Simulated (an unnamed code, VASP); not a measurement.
**ZrSe2: VASP beside the unnamed code**

Wanted: the spread between two codes on one cell, functional and k mesh. Of the first pair: The structure shown is the start of the unnamed-code relaxation below; VASP solves that cell, so the two are compared at the walk's first step.

Calculated with the unnamed code; plane waves, with VASP 6.6.1 beside it; PBE.

## (1) The structure

The cell holds 3 atoms: 1 Zr and 2 Se. Its edges and angles: a = 3.750 Å, b = 3.750 Å, c = 29.927 Å, α = 90.0°, β = 90.0°, γ = 120.0°. Vacuum lies along c. The height across the vacuum is the one that the program set for its solve, not the one typed.

## (2) the unnamed code: relaxation, PBE

The unnamed code runs on its PAW soft_1 files.

The two programs are compared at the cell with which this relaxation starts, whose forces are those of its first step.

input.yaml

```yaml
crystal:
  lattice:
    - [3.75, 0.0, 0.0]
    - [-1.875, 3.2476, 0.0]
    - [0.0, 0.0, 20.0]
  atoms:
    - { symbol: Zr, position: [0.0, 0.0, 0.5] }
    - { symbol: Se, position: [0.333333, 0.666667, 0.57659] }
    - { symbol: Se, position: [0.666667, 0.333333, 0.42341] }
  periodic: [true, true, false]
kpoints:
  mp_grid: { grid: [6, 6, 1] }
hamiltonian:
  xc: pbe
  pseudopotentials: { kind: paw, paw: { folder: soft_1 } }
scf:
  occupations: { method: gaussian, width: 0.1 }
output:
  forces: true
  stress: true
  eigenvalues: true
relax:
  adjacent_minimum: "off"
  f_tol: 0.05
  max_steps: 80
  cell: { stress_2d_tol: 0.02 }
```

On the command line:

```sh
> dft run input.yaml --threads 4 --pin off --max-ram 16384MiB --backend cpu --events-out ev --progress --plain --runs-dir out
```

Numbers of over 12 decimals in the logs are rounded to 6 here.

Output:

```text
Warning: crystal.periodic: the lattice vector that does not repeat stood 0.000° off the slab's normal, 20.000 Å along it as the deck builds it. The run solves the slab on a vector along the normal, 29.927 Å long, with every atom where it was (on the deck's vector they left 16.94 Å outside them, and the widest stretch free of ions among them is 1.53 Å). A fractional position that the run reports is one of the run's ce [...]
Warning: the atoms were moved onto the symmetric positions of the space group found under crystal.symmetry.tolerance 1.0e-5 (fractional; no operation is sought that the atoms, as they stand in a round, miss by more than twice it, and no atom is moved by as much as it), and the run uses the moved positions. Before a round's move an operation carried an atom to 3.75e-6 Å from where it should land, the largest such dist [...]
[...]
SCF iter   2: F=—  HF=-15126.094135 eV  |F-HF|=—  |Δ(HF+E_count)|=   9.65e-3  Δρ=1.93e-3  dr2=3.87e-2  ethr=1.84e-4  ⟨swp⟩=3.0  Hψ=332  notcnv=0
SCF iter   3: F=—  HF=-15126.087602 eV  |F-HF|=—  |Δ(HF+E_count)|=   6.53e-3  Δρ=8.43e-4  dr2=2.95e-3  ethr=8.58e-5  ⟨swp⟩=2.9  Hψ=308  notcnv=0
SCF iter   4: F=—  HF=-15126.087193 eV  |F-HF|=—  |Δ(HF+E_count)|=   4.09e-4  Δρ=2.26e-4  dr2=2.61e-4  ethr=6.55e-6  ⟨swp⟩=3.3  Hψ=307  notcnv=0
SCF iter   5: F=—  HF=-15126.087169 eV  |F-HF|=—  |Δ(HF+E_count)|=   2.34e-5  Δρ=6.94e-5  dr2=1.48e-5  ethr=5.80e-7  ⟨swp⟩=3.4  Hψ=408  notcnv=0
SCF iter   6: F=—  HF=-15126.087157 eV  |F-HF|=—  |Δ(HF+E_count)|=   1.22e-5  Δρ=1.31e-5  dr2=9.65e-7  ethr=3.29e-8  ⟨swp⟩=2.7  Hψ=298  notcnv=0
SCF iter   7: F=—  HF=-15126.087230 eV  |F-HF|=—  |Δ(HF+E_count)|=   7.32e-5  Δρ=4.24e-6  dr2=5.97e-8  ethr=2.14e-9  ⟨swp⟩=4.0  Hψ=415  notcnv=0
SCF iter   8: F=—  HF=-15126.087230 eV  |F-HF|=—  |Δ(HF+E_count)|=   2.12e-7  Δρ=1.06e-6  dr2=9.76e-9  ethr=1.32e-10  ⟨swp⟩=4.0  Hψ=410  notcnv=0
SCF iter   9: F=—  HF=-15126.087230 eV  |F-HF|=—  |Δ(HF+E_count)|=   5.69e-9  Δρ=2.23e-7  dr2=2.47e-10  ethr=2.17e-11  ⟨swp⟩=2.9  Hψ=289  notcnv=0
SCF iter  10: F=—  HF=-15126.087230 eV  |F-HF|=—  |Δ(HF+E_count)|=  5.06e-10  Δρ=4.37e-8  dr2=6.88e-12  ethr=1.00e-12  ⟨swp⟩=3.9  Hψ=435  notcnv=0
SCF iter  11: F=-15126.087230 eV  HF=-15126.087230 eV  |F-HF|=8.37e-11  |Δ(HF+E_count)|=  3.64e-11  Δρ=6.09e-9  dr2=4.76e-13  ethr=1.00e-12  ⟨swp⟩=12.3  Hψ=1215  notcnv=0
SCF 3 converged in 11 iterations: F = -15126.087230 eV  dr2 = 4.76e-13
relax step   3: F+E_penalty+E_count = -15126.08723041 eV  Δ(F+E_penalty+E_count) = -6.538e-2 eV  max|allowed force component| = 8.763e-2 eV/Å  Δτ_max = 0.0564 Å  P = -0.091 N/m  Ω = 374.697 Å³  energy of the carried Pulay correction = -1.187e-4 eV  fix = [c, alpha, beta]  reactions: c -0.000 N/m  (11 SCF iters, accepted)
[...]
relax step   4: F+E_penalty+E_count = -15126.08809918 eV  Δ(F+E_penalty+E_count) = -8.688e-4 eV  max|allowed force component| = 7.830e-3 eV/Å  Δτ_max = 0.0099 Å  P = +0.004 N/m  Ω = 375.433 Å³  energy of the carried Pulay correction = -1.272e-4 eV  fix = [c, alpha, beta]  reactions: c +0.000 N/m  (5 SCF iters, dr2 threshold 3.00e-7 eV, accepted)
[...]
relax step   5: F+E_penalty+E_count = -15126.08820206 eV  Δ(F+E_penalty+E_count) = -1.029e-4 eV  max|allowed force component| = 7.928e-3 eV/Å  Δτ_max = 0.0000 Å  P = +0.003 N/m  Ω = 375.433 Å³  fix = [c, alpha, beta]  reactions: c +0.000 N/m  stress off target by 2.85e-3 N/m on what of the cell is left free  SCF on the basis re-selected at this cell (its energy is not comparable with the rows above)  (9 SCF iters)
basis re-selected at this cell: Δ(F+E_penalty+E_count) = -1.029e-4 eV, ΔP = -0.001 N/m vs the last step (what re-selecting the basis moved, of the pressure what is left beyond the Pulay correction that the steps carried, after the strain that the cell walked since its last selection, with what the two solves' SCF thresholds leave and, on support functions, any second-order correction that the steps lacked; it is no m [...]
SCF converged after 9 iterations
Free energy (F): -15126.088202 eV
Harris-Foulkes:  -15126.088202 eV  (|F-HF|=2.55e-11)
Internal energy: -15126.088192 eV  (E = F + TS)
E sigma→0 (E₀):  -15126.088197 eV
Entropy (-TS):   -0.000010 eV (-0.003 meV/atom)
Fermi energy:    -5.381779 eV
--- Per-component energies (eV) ---
  E_band       = -1523.732574
  E_kinetic    = 536.105914
  E_local      = -87573.290701  (includes V_loc(G=0)·N_el)
  E_nonlocal   = -636.271026
  E_hartree    = 43491.711468
  E_xc         = -325.388578
  E_vxc        = -364.036726  (∫ρ·V_xc dr)
  E_paw        = -7223.297288  (= ΣΔE_a)
  E_vpaw       = -469.662122  (= ΣTr[D̂ρ^β])
  E_aug_tail   = -0.000788  (compensation charges beyond the density's cutoff)
  E_ewald      = 36604.342808
  E_smearing   = -0.000010  (= −TS)
  E_closure    = 0.000000  (closes the sum)
  Σ components = -15126.088202   (vs F -15126.088202, Δ=0.00e0)
--- Forces (eV/Å), atoms counted from 1 ---
  atom   1  Zr     0.00000000    -0.00000000     0.00000000
  atom   2  Se     0.00000000    -0.00000000    -0.00792842
  atom   3  Se     0.00000000     0.00000000     0.00792842
  max |Σ_I F_I| component: 1.73e-18 eV/Å
--- 2D stress c σ (N/m, compression-positive) ---
        0.002847      -0.000000      -0.000000
       -0.000000       0.002847      -0.000000
       -0.000000      -0.000000       0.000000
  P = ½ c Tr σ = 0.0028 N/m
--- Band table (eV; the first three rows and the last of 7) ---
  k-point 0: bands = ["-55.1159", "-52.3999", "-52.3999", "-52.3997", "-52.3997", "-52.3935", "-52.3935", "-52.3933", "-52.3933", "-52.3933", "-52.3932", "-33.1467", "-33.0388", "-33.0388", "-18.5165", "-17.6422", "-9.6163", "-8.1235", "-8.1235", "-6.7198", "-5.6351", "-5.6351", "-4.5169", "-4.5169", "-3.9142", "-1.1470", "-1.1470"]
  k-point 1: bands = ["-55.1136", "-52.3999", "-52.3998", "-52.3997", "-52.3993", "-52.3935", "-52.3934", "-52.3933", "-52.3932", "-52.3932", "-52.3931", "-33.1365", "-33.0826", "-33.0483", "-18.2911", "-17.6341", "-9.2989", "-8.6519", "-8.0102", "-7.2032", "-6.3115", "-6.2881", "-4.5473", "-3.7867", "-3.4411", "-2.0361", "-1.2783"]
  k-point 2: bands = ["-55.1089", "-52.3999", "-52.3998", "-52.3995", "-52.3981", "-52.3936", "-52.3934", "-52.3932", "-52.3930", "-52.3930", "-52.3928", "-33.1697", "-33.1150", "-33.0671", "-17.8420", "-17.5683", "-9.4118", "-8.8460", "-8.2662", "-7.9616", "-6.7407", "-6.6931", "-4.9514", "-3.2240", "-2.9461", "-1.4078", "-1.1074"]
  k-point 6: bands = ["-55.1054", "-52.3998", "-52.3997", "-52.3997", "-52.3971", "-52.3933", "-52.3933", "-52.3933", "-52.3931", "-52.3928", "-52.3928", "-33.1575", "-33.1575", "-33.1002", "-17.4915", "-17.4915", "-9.0215", "-9.0215", "-9.0127", "-7.7048", "-7.7048", "-7.5647", "-3.8026", "-3.2073", "-3.2073", "-1.2589", "-1.2589"]
--- Relaxed structure (4 steps of the walk, 3 accepted, 1 SCFs on fresh bases) ---
  F+E_penalty+E_count = -15126.08820206 eV   max|allowed force component| = 7.928e-3 eV/Å   (the final SCF, on the basis selected at the relaxed cell)
  cell:  # Å, volume = 375.4328 Å³
    - [3.805991, 0.0, 0]
    - [-1.902996, 3.296085, 0]
    - [0, 0, 29.927200]
  atoms:
    - { symbol: Zr, position: [0, 0, 0.334144] }
    - { symbol: Se, position: [0.333333, 0.666667, 0.386884] }
    - { symbol: Se, position: [0.666667, 0.333333, 0.281404] }
```

The job ended after 3.9 s (4 threads of AMD EPYC 9R45 (Zen 5), shared host; peak memory 0.81 GiB).

## (3) VASP: single point, PBE, start cell, pair 1

The same cell, functional, mesh and smearing now go to VASP, with its own data sets.

Lines of VASP's logs that name or quote its potential files are left out.

INCAR

```
SYSTEM = ZrSe2
PREC = Accurate
ENCUT = 400
EDIFF = 1E-06
NELM = 120
ISMEAR = 0
SIGMA = 0.1
LREAL = .FALSE.
ALGO = Normal
GGA = PE
NBANDS = 18
LASPH = .TRUE.
LORBIT = 11
LWAVE = .FALSE.
LCHARG = .FALSE.
ISIF = 2
LDIPOL = .TRUE.
IDIPOL = 3
DIPOL = 0.5 0.5 0.334
LVHAR = .TRUE.
GGA_COMPAT = .FALSE.
EFERMI = MIDGAP
NELMDL = -8
KPAR = 2
```

POSCAR

```
ZrSe2
1.0
    3.7500030000      0.0000000000      0.0000000000
   -1.8750010000      3.2475980000      0.0000000000
    0.0000000000      0.0000000000     29.9272000000
Zr Se
1 2
Direct
    0.0000000000      0.0000000000      0.3341441899
    0.3333331931      0.6666665640      0.3853283969
    0.6666665402      0.3333334360      0.2829599829
```

KPOINTS

```
Automatic mesh
0
Gamma
6 6 1
0 0 0
```

PAW data sets: Zr_sv and Se (PBE family, release 64).

On the command line:

```sh
> mpirun -np 2 vasp_std
```

Output:

```text
[banner, memory and clock lines left out]
running    2 mpi-ranks, on    1 nodes
 distrk:  each k-point on    1 cores,    2 groups
 distr:  one band on    1 cores,    1 groups

 POSCAR found type information on POSCAR ZrSe
 POSCAR found :  2 types and       3 ions
 LDA part: xc-table for (Slater+PW92), standard interpolation
 POSCAR, INCAR and KPOINTS ok, starting setup
 FFT: planning ... GRIDC
 FFT: planning ... GRID_SOFT
 FFT: planning ... GRID
 WAVECAR not read
 entering main loop
       N       E                     dE             d eps       ncg     rms          rms(c)
DAV:   1     0.119190203486E+03    0.11919E+03   -0.92689E+03   348   0.786E+02
DAV:   2    -0.507091890011E+01   -0.12426E+03   -0.12211E+03   342   0.180E+02
DAV:   3    -0.207914555450E+02   -0.15721E+02   -0.15686E+02   476   0.538E+01
DAV:   4    -0.210529724534E+02   -0.26152E+00   -0.26104E+00   350   0.787E+00
DAV:   5    -0.210655051633E+02   -0.12533E-01   -0.12528E-01   416   0.134E+00
DAV:   6    -0.210657073595E+02   -0.20220E-03   -0.20215E-03   352   0.186E-01
DAV:   7    -0.210657150148E+02   -0.76553E-05   -0.76551E-05   400   0.301E-02
DAV:   8    -0.210657151075E+02   -0.92723E-07   -0.92686E-07   272   0.395E-03    0.143E+01
DAV:   9    -0.195740097229E+02    0.14917E+01   -0.49785E+00   278   0.125E+01    0.577E+00
DAV:  10    -0.195074709814E+02    0.66539E-01   -0.52242E-01   354   0.391E+00    0.210E+00
DAV:  11    -0.195079801584E+02   -0.50918E-03   -0.67867E-02   334   0.150E+00    0.457E-01
DAV:  12    -0.195063306351E+02    0.16495E-02   -0.70460E-03   354   0.578E-01    0.180E-01
DAV:  13    -0.195053934925E+02    0.93714E-03   -0.14133E-03   390   0.239E-01    0.838E-02
DAV:  14    -0.195053156928E+02    0.77800E-04   -0.71769E-05   360   0.583E-02    0.294E-02
[...]
DAV:  18    -0.195056881958E+02   -0.13734E-03   -0.43336E-06   354   0.901E-03    0.353E-03
DAV:  19    -0.195057419050E+02   -0.53709E-04   -0.30405E-06   298   0.522E-03    0.369E-03
DAV:  20    -0.195057626183E+02   -0.20713E-04   -0.85420E-07   262   0.296E-03    0.770E-04
DAV:  21    -0.195057807581E+02   -0.18140E-04   -0.74372E-07   248   0.236E-03    0.523E-04
DAV:  22    -0.195057926213E+02   -0.11863E-04   -0.61807E-07   252   0.179E-03    0.435E-04
DAV:  23    -0.195057969125E+02   -0.42911E-05   -0.11396E-07   272   0.855E-04    0.165E-04
DAV:  24    -0.195057990127E+02   -0.21002E-05   -0.49259E-08   228   0.557E-04    0.242E-04
DAV:  25    -0.195057996625E+02   -0.64983E-06   -0.62216E-09   232   0.285E-04
   1 F= -.19505800E+02 E0= -.19505795E+02  d E =-.865575E-05
```

Parts of OUTCAR (step 3):

```text
ion  position               nearest neighbor table
   1  0.000  0.000  0.334-   3 2.65   2 2.65   2 2.65   3 2.65   2 2.65   3 2.65
   2  0.333  0.667  0.385-   1 2.65   1 2.65   1 2.65
   3  0.667  0.333  0.283-   1 2.65   1 2.65   1 2.65

  LATTYP: Found a hexagonal cell.
 ALAT       =     3.7500030000
 C/A-ratio  =     7.9805802822

 Subroutine GETGRP returns: Found 12 space group operations
 (whereof  6 operations were pure point group operations)

The static configuration has the point symmetry C_3v.
 The point group associated with its full space group is D_3d.

 Found      7 irreducible k-points:

   k-points           NKPTS =      7   k-points in BZ     NKDIM =      7   number of bands    NBANDS=     18

   dimension x,y,z NGX =    24 NGY =   24 NGZ =  196
   dimension x,y,z NGXF=    48 NGYF=   48 NGZF=  392

   ENCUT  =  400.0 eV  29.40 Ry    5.42 a.u.   6.12  6.12 48.80*2*pi/ulx,y,z

   NELECT =      24.0000    total number of electrons

 k-points in reciprocal lattice and weights: Automatic mesh
   0.00000000  0.00000000  0.00000000       0.028
   0.16666667  0.00000000  0.00000000       0.167
   0.33333333  0.00000000  0.00000000       0.167
   0.50000000  0.00000000  0.00000000       0.083
   0.16666667  0.16666667  0.00000000       0.167
   0.33333333  0.16666667  0.00000000       0.333
   0.33333333  0.33333333  0.00000000       0.056

 dipolmoment           0.000000      0.000000      0.000005 electrons x Angstroem

 average (electrostatic) potential at core
       1 -87.7684       2 -61.0441       3 -61.0442

 E-fermi :  -3.2401

 k-point     1 :       0.0000    0.0000    0.0000
  band No.  band energies     occupation
    ...
      8      -6.2193      2.00000
      9      -6.2193      2.00000
     10      -4.6473      2.00000
     11      -3.4969      1.99972
     12      -3.4969      1.99972
     13      -2.3973      0.00000
     14      -2.3973      0.00000
     15      -1.6582      0.00000
     16       1.1167      0.00000
     17       1.3105      0.00000
    ...

 k-point     2 :       0.1667    0.0000    0.0000
  band No.  band energies     occupation
    ...
      8      -6.7578      2.00000
      9      -6.0865      2.00000
     10      -5.1636      2.00000
     11      -4.2159      2.00000
     12      -4.1795      2.00000
     13      -2.3941      0.00000
     14      -1.5818      0.00000
     15      -1.1846      0.00000
     16       0.2842      0.00000
     17       1.1415      0.00000
    ...

 k-point     3 :       0.3333    0.0000    0.0000
  band No.  band energies     occupation
    ...
      8      -6.8846      2.00000
      9      -6.2816      2.00000
     10      -6.0107      2.00000
     11      -4.6367      2.00000
     12      -4.6137      2.00000
     13      -2.8070      0.00000
     14      -0.9806      0.00000
     15      -0.6748      0.00000
     16       0.9469      0.00000
     17       1.3261      0.00000
    ...

  Total        2.2915732      2.2915734      2.3080274      0.0000004      0.0000000      0.0000000
  in kB       10.0735919     10.0735928     10.1459234      0.0000016      0.0000000      0.0000000
  external PRESSURE =      10.0977027 kB  Pullay stress =       0.0000000 kB

  energy-cutoff  :      400.00
  volume of cell :      364.47
      direct lattice vectors                 reciprocal lattice vectors
     3.750003000  0.000000000  0.000000000     0.266666453  0.153959901  0.000000000
    -1.875001000  3.247598000  0.000000000     0.000000000  0.307919884  0.000000000
     0.000000000  0.000000000 29.927200000     0.000000000  0.000000000  0.033414419

 POSITION                                       TOTAL-FORCE (eV/Angst)
 -----------------------------------------------------------------------------------
      0.00000      0.00000     10.00000        -0.000000      0.000000      0.000000
     -0.00000      2.16506     11.53180         0.000000      0.000000      0.768562
      1.87500      1.08253      8.46820         0.000000     -0.000000     -0.768562
 -----------------------------------------------------------------------------------
    total drift:                                0.000352      0.000000      0.000061

  FREE ENERGIE OF THE ION-ELECTRON SYSTEM (eV)
  ---------------------------------------------------
  free  energy   TOTEN  =       -19.5057996625 eV

  energy  without entropy=      -19.5057910068  energy(sigma->0) =      -19.50579533

 vacuum level on the upper side and lower side of the slab         2.063         2.063

 total charge
# of ion       s       p       d       tot
------------------------------------------
    1        2.174   6.018   1.496   9.687
    2        1.461   2.434   0.029   3.923
    3        1.461   2.434   0.029   3.923
--------------------------------------------------
tot          5.095  10.885   1.553  17.533

[... 3 further parts left out ...]
```

The run ends at a pressure of 1.01 GPa, with forces up to 0.77 eV/Å.

## (4) Comparison

Known differences besides the potentials themselves: the unnamed code cuts the interaction across the vacuum, VASP repeats the sheet with a dipole correction (LDIPOL); the data sets hold 44 valence electrons in the unnamed code (on its PAW soft_1 files) and 24 in VASP; the unnamed code takes its cutoff from its data sets, VASP runs at 400 eV. Total energies have different zeros and are not compared.

Forces (eV/Å; atoms numbered as in POSCAR):

```tsv
atom	unnamed code x, y, z	VASP x, y, z
Zr1	0.000, 0.000, 0.000	0.000, 0.000, 0.000
Se2	0.000, 0.000, 0.747	0.000, 0.000, 0.769
Se3	0.000, 0.000, -0.747	0.000, 0.000, -0.769
```

The forces differ by 10 meV/Å r.m.s., which is 2.8 % of the r.m.s. force of 0.362 eV/Å (both taken over all components). Where the cell holds vacuum, a pressure given here is an average over it and none of the material.

## (5) the unnamed code: relaxation, PBE

This run makes the geometry at which the two programs are then compared.

The structure compared here is the end of the unnamed-code relaxation.

This is the run of step 2 again, met here at its other cell.

## (6) VASP: single point, PBE, relaxed cell, pair 2

The same cell, functional, mesh and smearing now go to VASP, with its own data sets.

INCAR is that of step 3.

POSCAR

```
ZrSe2
1.0
    3.8059910127      0.0000000000      0.0000000000
   -1.9029955063      3.2960849035      0.0000000000
    0.0000000000      0.0000000000     29.9272000000
Zr Se
1 2
Direct
    0.0000000000      0.0000000000      0.3341441899
    0.3333333333      0.6666666667      0.3868839740
    0.6666666667      0.3333333333      0.2814044058
```

KPOINTS is that of step 3.

On the command line:

```sh
> mpirun -np 2 vasp_std
```

Output:

```text
[... set-up lines as in an earlier step ...]
 entering main loop
       N       E                     dE             d eps       ncg     rms          rms(c)
DAV:   1     0.138039783742E+03    0.13804E+03   -0.88841E+03   332   0.777E+02
DAV:   2    -0.416746062178E+01   -0.14221E+03   -0.14015E+03   350   0.194E+02
DAV:   3    -0.209903306708E+02   -0.16823E+02   -0.16790E+02   476   0.581E+01
DAV:   4    -0.212880081324E+02   -0.29768E+00   -0.29710E+00   350   0.828E+00
[...]
DAV:  23    -0.195756617351E+02   -0.45634E-05   -0.14120E-07   242   0.928E-04    0.142E-04
DAV:  24    -0.195756632452E+02   -0.15100E-05   -0.26866E-08   224   0.512E-04    0.203E-04
DAV:  25    -0.195756638126E+02   -0.56742E-06   -0.62109E-09   198   0.271E-04
   1 F= -.19575664E+02 E0= -.19575659E+02  d E =-.105232E-04
```

Hardware: 2 MPI ranks of AMD EPYC 9R14 (Zen 4), shared host.

OUTCAR, selected parts (step 6):

```text
  Total        0.0120379      0.0120379     -0.0136659      0.0000000      0.0000000     -0.0000000
  in kB        0.0513722      0.0513722     -0.0583200      0.0000000      0.0000000     -0.0000000
  external PRESSURE =       0.0148082 kB  Pullay stress =       0.0000000 kB

 POSITION                                       TOTAL-FORCE (eV/Angst)
 -----------------------------------------------------------------------------------
      0.00000      0.00000     10.00000        -0.000000      0.000000      0.000000
     -0.00000      2.19739     11.57835        -0.000000     -0.000000      0.009425
      1.90300      1.09869      8.42165         0.000000      0.000000     -0.009425
 -----------------------------------------------------------------------------------
    total drift:                               -0.000000      0.000000      0.000055

  FREE ENERGIE OF THE ION-ELECTRON SYSTEM (eV)
  ---------------------------------------------------
  free  energy   TOTEN  =       -19.5756638126 eV

  energy  without entropy=      -19.5756532894  energy(sigma->0) =      -19.57565855

[... 1 part as in an earlier step ...]

[... 2 further parts left out ...]
[key lines of the parts left out:]
E-fermi :  -3.3602
```

The run ends at a pressure of 0.00 GPa, with forces up to 0.0094 eV/Å.

## (7) Comparison

What differs besides the data sets and the points named for the pairs above, as far as they apply: the data sets hold 44 valence electrons in the unnamed code (on its PAW soft_1 files) and 24 in VASP. Total energies have different zeros and are not compared.

The two programs side by side:

```tsv
quantity	unnamed code	VASP	difference
gap on the k mesh (eV)	0.514	0.513	0.000
```

The largest component of a force difference here is 17 meV/Å. A gap on the mesh is an upper bound, since the band edges may lie between its points. Where the cell holds vacuum, a pressure given here is an average over it and none of the material.

[end of part 1 of 2]

[Lines on the potential files, build, host, timing and source positions are cut from VASP's logs without a mark.]

[Logs are printed without paths, hosts, clocks, repeated set-up lines and the standing remarks that a program may print on its own settings, such as how far it seeks lower states.]

[Hosts, paths, dates, database ids (printed as entryN), source tags and the programs' standing remarks are cut or masked in the printed files.]

[VASP runs that did not converge can be left out without a line of their own.]
